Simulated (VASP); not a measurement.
# YbAl3: structure and properties in VASP, part 4 of 11

Wanted: the relaxed cell of YbAl3 and its properties. The start is a computed cell from the Materials Project.

VASP 6.6.1, plane waves and PAW; the level of theory is named at each step.

Still holding for the runs below: The k-mesh is coarse for a metal. DFT+U on an f shell has many metastable occupations, and no search among them was made.

So far. Step 4 (Magnetic order: antiferromagnetic, q = (1/2, 1/2, 1/2)): The energy lies +0.4 meV an atom from the first pattern, a difference of sampling, since both runs hold the same state. The moments fall under 0.1 μB, and the mesh shows no gap.

## Step 5: Magnetic order: antiferromagnetic, q = (1/2, 1/2, 0)

Level of this step: PBEsol, DFT+U (Yb f 5 eV), spin-polarised from an antiferromagnetic start; plane waves and PAW (Yb, Al) (VASP).

Next, a pattern with opposite moments, which needs a doubled cell; q is given in the reciprocal vectors of the primitive cell.

INCAR

```
SYSTEM = YbAl3
PREC = Accurate
ENCUT = 450
EDIFF = 1E-06
NELM = 150
ISMEAR = 1
SIGMA = 0.2
LREAL = .FALSE.
ALGO = Normal
GGA = PS
NBANDS = 45
ISPIN = 2
MAGMOM = 1 -1 0 0 0 0 0 0
LDAU = .TRUE.
LDAUTYPE = 2
LDAUL = 3 -1
LDAUU = 5 0
LDAUJ = 0 0
LDAUPRINT = 1
LASPH = .TRUE.
LMAXMIX = 6
AMIX = 0.2
BMIX = 1E-04
AMIX_MAG = 0.8
BMIX_MAG = 1E-04
LORBIT = 11
LWAVE = .FALSE.
LCHARG = .FALSE.
KPAR = 8
ISIF = 2
```

POSCAR

```
YbAl3
1.0
    8.5842000000      0.0000000000      0.0000000000
    4.2921000000      4.2921000000      0.0000000000
    0.0000000000      0.0000000000      4.2921000000
Yb Al
2 6
Direct
    0.0000000000      0.0000000000      0.0000000000
    0.5000000000      0.0000000000      0.0000000000
    0.7500000000      0.5000000000      0.5000000000
    0.2500000000      0.5000000000      0.5000000000
    0.0000000000      0.5000000000      0.0000000000
    0.5000000000      0.5000000000      0.0000000000
    0.2500000000      0.0000000000      0.5000000000
    0.7500000000      0.0000000000      0.5000000000
```

KPOINTS

```
Automatic mesh
0
Gamma
5 5 5
0 0 0
```

The projector-augmented-wave data sets are Yb and Al (PBE family, release 64).

Started as:

```console
mpirun -np 8 vasp_std
```

Log:

```text
[... set-up lines as in an earlier step ...]
 entering main loop
       N       E                     dE             d eps       ncg     rms          rms(c)
DAV:   1     0.449209796411E+03    0.44921E+03   -0.19651E+04  5021   0.759E+03
DAV:   2     0.730792343847E+02   -0.37613E+03   -0.34824E+03  4958   0.101E+03
DAV:   3    -0.162213483996E+02   -0.89301E+02   -0.86109E+02  4201   0.215E+02
DAV:   4    -0.293761251530E+02   -0.13155E+02   -0.12965E+02  5736   0.856E+01
DAV:   5    -0.331008798081E+02   -0.37248E+01   -0.37142E+01  6320   0.337E+01    0.564E+01
DAV:   6    -0.332603949120E+02   -0.15952E+00   -0.83349E+00  5792   0.104E+02    0.359E+01
DAV:   7    -0.333191491628E+02   -0.58754E-01   -0.28165E+00  5120   0.728E+01    0.252E+01
DAV:   8    -0.332290043051E+02    0.90145E-01   -0.23257E+00  5272   0.759E+01    0.179E+01
DAV:   9    -0.331236846873E+02    0.10532E+00   -0.13730E+00  5800   0.448E+01    0.588E+00
DAV:  10    -0.331348685357E+02   -0.11184E-01   -0.46009E-01  6352   0.155E+01    0.450E+00
DAV:  11    -0.331484011248E+02   -0.13533E-01   -0.14071E-01  5712   0.123E+00    0.564E+00
DAV:  12    -0.331486958493E+02   -0.29472E-03   -0.52570E-03  6368   0.533E-01    0.571E+00
DAV:  13    -0.331489109655E+02   -0.21512E-03   -0.25151E-04  5968   0.735E-01    0.543E+00
DAV:  14    -0.331449673477E+02    0.39436E-02   -0.23715E-03  6032   0.273E+00    0.365E+00
DAV:  15    -0.331414708139E+02    0.34965E-02   -0.95139E-03  5688   0.330E+00    0.445E+00
DAV:  16    -0.331408120756E+02    0.65874E-03   -0.29778E-03  6112   0.764E-01    0.433E+00
DAV:  17    -0.331409637382E+02   -0.15166E-03   -0.64121E-04  5256   0.108E+00    0.486E+00
DAV:  18    -0.331406325880E+02    0.33115E-03   -0.49594E-03  5859   0.162E+00    0.422E+00
DAV:  19    -0.331413006659E+02   -0.66808E-03   -0.27466E-03  6480   0.457E-01    0.464E+00
DAV:  20    -0.331414137481E+02   -0.11308E-03   -0.79769E-04  6312   0.168E-01    0.481E+00
DAV:  21    -0.331414830968E+02   -0.69349E-04   -0.35238E-05  5568   0.243E-01    0.499E+00
DAV:  22    -0.331415671385E+02   -0.84042E-04   -0.20629E-05  5704   0.770E-02    0.493E+00
DAV:  23    -0.331415017276E+02    0.65411E-04   -0.46956E-05  5968   0.379E-01    0.425E+00
DAV:  24    -0.331414640028E+02    0.37725E-04   -0.73223E-06  4491   0.441E-02    0.407E+00
DAV:  25    -0.331411811838E+02    0.28282E-03   -0.81918E-05  5976   0.145E-01    0.340E+00
DAV:  26    -0.331407180887E+02    0.46310E-03   -0.32563E-04  5968   0.301E-01    0.212E+00
DAV:  27    -0.331404745269E+02    0.24356E-03   -0.37896E-04  6152   0.306E-01    0.926E-01
DAV:  28    -0.331404225024E+02    0.52024E-04   -0.27726E-04  6408   0.138E-01    0.511E-01
DAV:  29    -0.331404163043E+02    0.61981E-05   -0.99401E-05  6136   0.842E-02    0.239E-01
DAV:  30    -0.331404091957E+02    0.71086E-05   -0.34480E-06  3392   0.778E-02    0.144E-01
DAV:  31    -0.331404070060E+02    0.21897E-05   -0.11368E-05  5136   0.390E-02    0.111E-01
DAV:  32    -0.331404065710E+02    0.43495E-06   -0.10967E-06  2488   0.268E-02
   1 F= -.33140407E+02 E0= -.33139540E+02  d E =-.259976E-02  mag=     0.0000
```

Wall time 1.9 min (8 MPI ranks of Intel Xeon 6975P-C (Granite Rapids), shared host); peak memory 3.5 GiB; 13 min of CPU time.

From OUTCAR (step 5):

```text
   k-points           NKPTS =     18   k-points in BZ     NKDIM =     18   number of bands    NBANDS=     45

   ENCUT  =  450.0 eV  33.07 Ry    5.75 a.u.  14.85 10.50  7.42*2*pi/ulx,y,z

   NELECT =      66.0000    total number of electrons

atom =   1  type =  1  l = 3

 onsite density matrix

spin component  1

  0.9771 -0.0000  0.0042 -0.0000 -0.0000  0.0000 -0.0000
 -0.0000  0.9759 -0.0000  0.0000  0.0000  0.0000  0.0000
  0.0042 -0.0000  0.9751  0.0000 -0.0000 -0.0000 -0.0000
 -0.0000  0.0000  0.0000  0.9802 -0.0000 -0.0000 -0.0000
 -0.0000  0.0000 -0.0000 -0.0000  0.9751 -0.0000 -0.0042
  0.0000  0.0000 -0.0000 -0.0000 -0.0000  0.9731 -0.0000
 -0.0000  0.0000 -0.0000 -0.0000 -0.0042 -0.0000  0.9771

spin component  2

  0.9771 -0.0000  0.0042 -0.0000 -0.0000  0.0000 -0.0000
 -0.0000  0.9760 -0.0000  0.0000  0.0000  0.0000  0.0000
  0.0042 -0.0000  0.9751  0.0000 -0.0000 -0.0000 -0.0000
 -0.0000  0.0000  0.0000  0.9802 -0.0000 -0.0000 -0.0000
 -0.0000  0.0000 -0.0000 -0.0000  0.9751 -0.0000 -0.0042
  0.0000  0.0000 -0.0000 -0.0000 -0.0000  0.9731 -0.0000
 -0.0000  0.0000 -0.0000 -0.0000 -0.0042 -0.0000  0.9771

 occupancies and eigenvectors

  o =  0.9718  v =  0.0006 -0.0000 -0.0008  0.0000  0.7840  0.0000  0.6207  0.0000  0.0000  0.0000  0.0000  0.0000  0.0000  0.0000      0.0000  0.0000  0.0000  0.0000  0.0000  0.0000  0.0000  0.0000  0.0000  0.0000  0.0000  0.0000  0.0000  0.0000
  o =  0.9718  v = -0.6207  0.0000  0.7840 -0.0000  0.0008  0.0000  0.0006  0.0000  0.0000  0.0000  0.0000  0.0000  0.0000  0.0000      0.0000  0.0000  0.0000  0.0000  0.0000  0.0000  0.0000  0.0000  0.0000  0.0000  0.0000  0.0000  0.0000  0.0000
  o =  0.9719  v =  0.0000  0.0000  0.0000  0.0000  0.0000  0.0000  0.0000  0.0006 -0.0000 -0.0007  0.0000  0.7841  0.0000  0.6207      0.0000  0.0000  0.0000  0.0000  0.0000  0.0000  0.0000  0.0000  0.0000  0.0000  0.0000  0.0000  0.0000  0.0000
  o =  0.9719  v =  0.0000  0.0000  0.0000  0.0000  0.0000  0.0000  0.0000 -0.6207  0.0000  0.7841 -0.0000  0.0007  0.0000  0.0006      0.0000  0.0000  0.0000  0.0000  0.0000  0.0000  0.0000  0.0000  0.0000  0.0000  0.0000  0.0000  0.0000  0.0000
  o =  0.9731  v = -0.0000  0.0000  0.0000  0.0000  0.0000 -1.0000  0.0000  0.0000  0.0000  0.0000  0.0000  0.0000  0.0000  0.0000      0.0000  0.0000  0.0000  0.0000  0.0000  0.0000  0.0000  0.0000  0.0000  0.0000  0.0000  0.0000  0.0000  0.0000
  o =  0.9731  v =  0.0000  0.0000  0.0000  0.0000  0.0000  0.0000  0.0000 -0.0000 -0.0000  0.0000  0.0000  0.0000 -1.0000  0.0000      0.0000  0.0000  0.0000  0.0000  0.0000  0.0000  0.0000  0.0000  0.0000  0.0000  0.0000  0.0000  0.0000  0.0000
  o =  0.9759  v = -0.0000 -1.0000  0.0000  0.0000 -0.0000 -0.0000  0.0000  0.0000  0.0000  0.0000  0.0000  0.0000  0.0000  0.0000      0.0000  0.0000  0.0000  0.0000  0.0000  0.0000  0.0000  0.0000  0.0000  0.0000  0.0000  0.0000  0.0000  0.0000
  o =  0.9760  v =  0.0000  0.0000  0.0000  0.0000  0.0000  0.0000  0.0000 -0.0000 -1.0000  0.0000 -0.0000 -0.0000  0.0000 -0.0000      0.0000  0.0000  0.0000  0.0000  0.0000  0.0000  0.0000  0.0000  0.0000  0.0000  0.0000  0.0000  0.0000  0.0000
  o =  0.9802  v =  0.0000  0.0000  0.0000  1.0000 -0.0000  0.0000  0.0000  0.0000  0.0000  0.0000  0.0000  0.0000  0.0000  0.0000      0.0000  0.0000  0.0000  0.0000  0.0000  0.0000  0.0000  0.0000  0.0000  0.0000  0.0000  0.0000  0.0000  0.0000
  o =  0.9802  v =  0.0000  0.0000  0.0000  0.0000  0.0000  0.0000  0.0000  0.0000 -0.0000  0.0000  1.0000 -0.0000  0.0000  0.0000      0.0000  0.0000  0.0000  0.0000  0.0000  0.0000  0.0000  0.0000  0.0000  0.0000  0.0000  0.0000  0.0000  0.0000
  o =  0.9804  v =  0.0007  0.0000  0.0006 -0.0000 -0.6207 -0.0000  0.7840  0.0000  0.0000  0.0000  0.0000  0.0000  0.0000  0.0000      0.0000  0.0000  0.0000  0.0000  0.0000  0.0000  0.0000  0.0000  0.0000  0.0000  0.0000  0.0000  0.0000  0.0000
[...]
o =  0.9760  v =  0.0000  1.0000 -0.0000  0.0000  0.0000 -0.0000  0.0000  0.0000  0.0000  0.0000  0.0000  0.0000  0.0000  0.0000      0.0000  0.0000  0.0000  0.0000  0.0000  0.0000  0.0000  0.0000  0.0000  0.0000  0.0000  0.0000  0.0000  0.0000
  o =  0.9802  v =  0.0000  0.0000  0.0000  0.0000  0.0000  0.0000  0.0000  0.0000  0.0000 -0.0000 -1.0000 -0.0000  0.0000  0.0000      0.0000  0.0000  0.0000  0.0000  0.0000  0.0000  0.0000  0.0000  0.0000  0.0000  0.0000  0.0000  0.0000  0.0000
  o =  0.9802  v = -0.0000  0.0000 -0.0000 -1.0000 -0.0000  0.0000  0.0000  0.0000  0.0000  0.0000  0.0000  0.0000  0.0000  0.0000      0.0000  0.0000  0.0000  0.0000  0.0000  0.0000  0.0000  0.0000  0.0000  0.0000  0.0000  0.0000  0.0000  0.0000
  o =  0.9804  v =  0.0000  0.0000  0.0000  0.0000  0.0000  0.0000  0.0000  0.0000  0.0000  0.0000  0.0000 -0.6207  0.0000  0.7840      0.0000  0.0000  0.0000  0.0000  0.0000  0.0000  0.0000  0.0000  0.0000  0.0000  0.0000  0.0000  0.0000  0.0000
  o =  0.9804  v =  0.0000  0.0000  0.0000  0.0000  0.0000  0.0000  0.0000 -0.7840  0.0000 -0.6207  0.0000  0.0000  0.0000  0.0000      0.0000  0.0000  0.0000  0.0000  0.0000  0.0000  0.0000  0.0000  0.0000  0.0000  0.0000  0.0000  0.0000  0.0000
  o =  0.9804  v =  0.0011 -0.0000  0.0009  0.0000 -0.6207  0.0000  0.7841  0.0000  0.0000  0.0000  0.0000  0.0000  0.0000  0.0000      0.0000  0.0000  0.0000  0.0000  0.0000  0.0000  0.0000  0.0000  0.0000  0.0000  0.0000  0.0000  0.0000  0.0000
  o =  0.9804  v =  0.7841 -0.0000  0.6207 -0.0000  0.0009 -0.0000 -0.0011  0.0000  0.0000  0.0000  0.0000  0.0000  0.0000  0.0000      0.0000  0.0000  0.0000  0.0000  0.0000  0.0000  0.0000  0.0000  0.0000  0.0000  0.0000  0.0000  0.0000  0.0000

 E-fermi :   5.1766

 spin component 1
 k-point     1 :       0.0000    0.0000    0.0000
  band No.  band energies     occupation
    ...
     28       4.2225      1.00000
     29       4.2295      1.00000
     30       4.5640      1.00007
     31       4.5640      1.00007
     32       4.5648      1.00007
     33       5.4088     -0.03477
     34       5.4088     -0.03477
     35       6.6894     -0.00000
     36       6.8908     -0.00000
     37       7.1225     -0.00000
    ...

 k-point     2 :       0.2000    0.0000    0.0000
  band No.  band energies     occupation
    ...
     29       4.2245      1.00000
     30       4.4661      1.00000
     31       4.5400      1.00003
     32       5.0122      0.99551
     33       5.1466      0.62554
     34       5.5620     -0.01005
     35       6.7574     -0.00000
     36       7.2805     -0.00000
     37       7.4117     -0.00000
     38       7.5788     -0.00000
    ...

  Total       -4.0929966     -4.0929966     -3.7054018      0.0000000      0.0000000     -0.0000000
  in kB      -41.4679411    -41.4679411    -37.5410485      0.0000000      0.0000000     -0.0000000
  external PRESSURE =     -40.1589769 kB  Pullay stress =       0.0000000 kB

 POSITION                                       TOTAL-FORCE (eV/Angst)
 -----------------------------------------------------------------------------------
      0.00000      0.00000      0.00000         0.000000     -0.000000      0.000000
      4.29210      0.00000      0.00000        -0.000000     -0.000000     -0.000000
      8.58420      2.14605      2.14605         0.000000     -0.000000      0.000000
      4.29210      2.14605      2.14605         0.000000     -0.000000      0.000000
      2.14605      2.14605      0.00000         0.000000      0.000000      0.000000
      6.43815      2.14605      0.00000        -0.000000     -0.000000      0.000000
      2.14605      0.00000      2.14605         0.000000     -0.000000      0.000000
      6.43815      0.00000      2.14605         0.000000     -0.000000      0.000000
 -----------------------------------------------------------------------------------
    total drift:                               -0.000000     -0.000000     -0.000000

  FREE ENERGIE OF THE ION-ELECTRON SYSTEM (eV)
  ---------------------------------------------------
  free  energy   TOTEN  =       -33.1404065710 eV

  energy  without entropy=      -33.1378068104  energy(sigma->0) =      -33.13953998

 magnetization (x)
# of ion       s       p       d       f       tot
--------------------------------------------------
    1       -0.000   0.000  -0.000  -0.000  -0.000
    2        0.000  -0.000   0.000   0.000   0.000
    3        0.000   0.000   0.000   0.000   0.000
    4        0.000   0.000   0.000   0.000   0.000
    5        0.000   0.000   0.000   0.000   0.000
    6        0.000   0.000   0.000   0.000   0.000
    7        0.000   0.000   0.000   0.000   0.000
    8        0.000   0.000   0.000   0.000   0.000
--------------------------------------------------
tot          0.000   0.000   0.000   0.000   0.000

[... 1 part as in an earlier step ...]

[... 14 further parts left out ...]
```

This step gave:

```
SCF cycles              : 32
irreducible k-points    : 18
symmetry operations     : 16
free energy (TOTEN)     : -33.14 eV
energy at zero smearing : -33.14 eV
Fermi energy            : 5.177 eV
pressure                : -4.016 GPa
```

The energy lies -5.9 meV an atom from the first pattern, a difference of sampling, since both runs hold the same state. The moments fall under 0.1 μB, and the mesh shows no gap.

## Step 6: The orders side by side

This step: collinear orders at PBEsol, DFT+U (Yb f 5 eV); plane waves and PAW (VASP 6.6.1).

No new run; the numbers come from the runs before.

Patterns, by row:

```
                                 start  atoms  energy less that of the first (meV/atom)  largest site moment (μB)     end state
                         ferromagnetic      4                                         0                         0  non-magnetic
    antiferromagnetic, q = (0, 0, 1/2)      8                                      -4.2                         0  non-magnetic
antiferromagnetic, q = (1/2, 1/2, 1/2)      8                                       0.4                         0  non-magnetic
  antiferromagnetic, q = (1/2, 1/2, 0)      8                                      -5.9                         0  non-magnetic
```

All patterns lost their moments. Runs that ended non-magnetic differ by up to 6.4 meV an atom among themselves, which is the error from the unlike meshes of the cells. The session goes on with moments started at or near zero.

(Part 4 of 11 ends here.)

[Lines on the potential files, build, host, timing and source positions are cut from VASP's logs without a mark.]

[Logs are printed without paths, hosts, clocks, repeated set-up lines and the standing remarks that a program may print on its own settings, such as how far it seeks lower states.]

[Hosts, paths, dates, database ids (printed as entryN), source tags and the programs' standing remarks are cut or masked in the printed files.]

[A measured line is paired with the nearest computed mode of its activity, which favours agreement.]

[In band tables of VASP the shares of atoms and orbitals are scaled to a sum of 1 inside the atoms' spheres.]
